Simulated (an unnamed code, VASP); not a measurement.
One calculation of Hf2CO2, two programs

File INCAR:

```
ALGO = Normal
DIPOL = 0.5 0.5 0.617
EDIFF = 1E-7
ENCUT = 520
GGA = PS
IDIPOL = 3
ISIF = 2
ISMEAR = 0
IVDW = 12
LASPH = True
LCHARG = False
LDIPOL = True
LREAL = False
LWAVE = False
NBANDS = 26
NELM = 100
PREC = Accurate
SIGMA = 0.04
```

KPOINTS

```
k-points
0
Gamma
  12 12 1
```

POSCAR

```
Hf2CO2
1.0
    3.2057022879      0.0000000000      0.0000000000
   -1.6028511439      2.7762196183      0.0000000000
    0.0000000000      0.0000000000     25.9800000000
O Hf C
2 2 1
Direct
    0.3333333333      0.6666666667      0.5281035588
    0.0000000000      0.0000000000      0.7058995618
    0.0000000000      0.0000000000      0.5641601128
    0.3333333333      0.6666666667      0.6694908228
    0.6666666667      0.3333333333      0.6168134208
```

Input for the unnamed code:

```yaml
crystal:
  lattice:
    - [3.2057022879, 0.0, 0.0]
    - [-1.6028511439, 2.7762196183, 0.0]
    - [0.0, 0.0, 25.98]
  atoms:
    - { symbol: O, position: [0.3333333333, 0.6666666667, 0.5281035588] }
    - { symbol: Hf, position: [0.0, 0.0, 0.5641601128] }
    - { symbol: C, position: [0.6666666667, 0.3333333333, 0.6168134208] }
    - { symbol: Hf, position: [0.3333333333, 0.6666666667, 0.6694908228] }
    - { symbol: O, position: [0.0, 0.0, 0.7058995618] }
basis:
  ecutwfc: 420
kpoints:
  mp_grid: { grid: [12, 12, 1] }
hamiltonian:
  xc: pbesol
  dispersion: d3bj
scf:
  occupations: { method: gaussian, width: 0.04 }
  n_extra_bands: 7
  max_iter: 160
output:
  forces: true
  eigenvalues: true
  write_density: true
  write_potential: true
  elf: true
  volumetric_format: npy
efield:
  axis: 3
  dipole_correction: true
```

Alike in both runs: task single point; functional PBEsol; dispersion D3(BJ); k mesh 12 × 12 × 1; occupations gaussian, width 0.04 eV; no spin polarisation.

```csv
,VASP,unnamed code
version,VASP 6.6.1,unnamed code
potentials or method,"VASP PAW PBE potentials, release 64 (O, Hf_pv, C)","scalar-relativistic, plane waves, PAW"
plane-wave cutoff (eV),520,420
valence electrons in the cell,36,68
```

VASP gave:

```
gap on the k mesh at the Fermi level (eV) : 0.88
least direct gap on the mesh (eV)         : 1.99
rms of the force components (eV/Å)        : 0.059
```

Task: What did the unnamed code give for the same quantities?

Result: gap on the k mesh at the Fermi level (eV): 0.84; least direct gap on the mesh (eV): 1.98; rms of the force components (eV/Å): 0.043.

The functional is the same, so the differences come from potentials, cutoffs and numerics. The two sets of potentials don't hold the same shells in valence. The unnamed code warned: «xc_potential_rough_in_thin_density».

Caveats: the PAW data sets were made with another functional, which shifts forces and pressure a little (VASP); spin-orbit coupling is left out, which moves the levels of the heavy elements. PBEsol gaps usually lie below the measured ones, often by a third to a half.

Time and hardware:

|  | unnamed code | VASP |
| --- | --- | --- |
| wall time | 5.7 s | not given |
| run on | 2 threads | 1 core |
| processor | Intel Xeon 6975P-C (Granite Rapids) | Intel Xeon Platinum 8259CL (Skylake/Cascade Lake) |
| launch command | `dft run input.yaml --threads 2 --pin off --max-ram 5120MiB --backend cpu --events-out ev --progress --plain --runs-dir out` | `mpirun -np 1 vasp_std > vasp.out` |

Each run was timed once on a shared host, so it is rough. A time includes anything else that the run computed. The unnamed code was a development build.
